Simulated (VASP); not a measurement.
Output of a VASP run:

### OSZICAR
```
       N       E                     dE             d eps       ncg     rms          rms(c)
DAV:   1     0.677487876958E+03    0.67749E+03   -0.30224E+04  1334   0.203E+03
DAV:   2     0.791704708846E+02   -0.59832E+03   -0.58334E+03  1398   0.560E+02
DAV:   3    -0.270281618419E+02   -0.10620E+03   -0.10222E+03  1540   0.169E+02
DAV:   4    -0.335930690942E+02   -0.65649E+01   -0.65172E+01  1483   0.446E+01
DAV:   5    -0.338274467012E+02   -0.23438E+00   -0.23386E+00  1603   0.809E+00    0.764E+00
DAV:   6    -0.333297228671E+02    0.49772E+00   -0.83821E-01  1828   0.147E+01    0.455E+00
DAV:   7    -0.332173338917E+02    0.11239E+00   -0.65391E-01  1555   0.456E+00    0.625E-01
DAV:   8    -0.332191793011E+02   -0.18454E-02   -0.10400E-01  1398   0.326E+00    0.423E-01
DAV:   9    -0.332198269518E+02   -0.64765E-03   -0.10656E-02  1639   0.801E-01    0.123E-01
DAV:  10    -0.332197207051E+02    0.10625E-03   -0.18385E-03  1604   0.241E-01    0.628E-02
DAV:  11    -0.332198523849E+02   -0.13168E-03   -0.49867E-04  1487   0.931E-02    0.220E-02
DAV:  12    -0.332198608516E+02   -0.84667E-05   -0.57128E-05  1550   0.567E-02    0.219E-02
DAV:  13    -0.332198685741E+02   -0.77225E-05   -0.17417E-05  1442   0.317E-02    0.369E-03
DAV:  14    -0.332198682322E+02    0.34193E-06   -0.37224E-06  1374   0.221E-02
   1 F= -.33219868E+02 E0= -.33219868E+02  d E =-.332199E+02
```

### OUTCAR
```
------------------------ aborting loop because EDIFF is reached ----------------------------------------
  FORCE on cell =-STRESS in cart. coord.  units (eV):
  Direction    XX          YY          ZZ          XY          YZ          ZX
  --------------------------------------------------------------------------------------
  Total       -0.0297155     -0.0297155      0.0492888     -0.0000000     -0.0000000      0.0000000
  in kB       -0.2420380     -0.2420380      0.4014656     -0.0000000     -0.0000000      0.0000000
  external PRESSURE =      -0.0275368 kB  Pullay stress =       0.0000000 kB
  volume of cell :      196.70
      direct lattice vectors                 reciprocal lattice vectors
     3.749409924  0.000000000  0.000000000     0.266708634  0.153984323  0.000000000
    -1.874704962  3.247083794  0.000000000     0.000000000  0.307968646  0.000000000
     0.000000000  0.000000000 16.156748699     0.000000000  0.000000000  0.061893641
  FREE ENERGIE OF THE ION-ELECTRON SYSTEM (eV)
  ---------------------------------------------------
  free  energy   TOTEN  =       -33.2198682322 eV

  energy  without entropy=      -33.2198682322  energy(sigma->0) =      -33.21986823

 reached required accuracy - stopping structural energy minimisation
```
(Selected blocks of OUTCAR.)

File POSCAR:
```
GaSe
1
    3.7494099240    -0.0000000000    -0.0000000000
   -1.8747049619     3.2470837943    -0.0000000000
    0.0000000000    -0.0000000000    16.1567486994
Ga Se
4 4
Direct
  0.3333330000   0.6666670000   0.1747698740
  0.6666670000   0.3333330000   0.8252301260
  0.6666670000   0.3333330000   0.6747698740
  0.3333330000   0.6666670000   0.3252301260
  0.3333330000   0.6666670000   0.6023288430
  0.6666670000   0.3333330000   0.3976711570
  0.6666670000   0.3333330000   0.1023288430
  0.3333330000   0.6666670000   0.8976711570
```

### Question
Reconstruct the remaining input files.

### Answer
This is not unique; one that fits is the input of the run itself, PBEsol GGA, plane waves, VASP's PBE PAW potentials (set 64).

KPOINTS:
```
kpoints
0
G
 6 6 2
```

### INCAR
```
! general
SYSTEM  = GaSe
PREC    = Accurate
ENCUT   = 400
LREAL   = F
LASPH   = T

! electronic loop
EDIFF   = 1E-6
NELM    = 100
ALGO    = Normal
LMAXMIX = 4

! smearing
ISMEAR  = 0
SIGMA   = 0.05

! functional
GGA     = PS

! ions
IBRION  = 2
NSW     = 60
ISIF    = 3
EDIFFG  = -0.02

! output
LWAVE   = F
LCHARG  = F
```

POTCAR, in this order: Ga_d Se (PBE.64 set). Program: vasp_std.

Without a dispersion term in the relaxation, distances and binding between the weakly bound layers, chains or molecules are unreliable, and so is what depends on them.

The structure comes from a computed database's GaSe entry (P6_3/mmc), a phase known from measurement. It was relaxed first. The start is the result of an earlier pass.
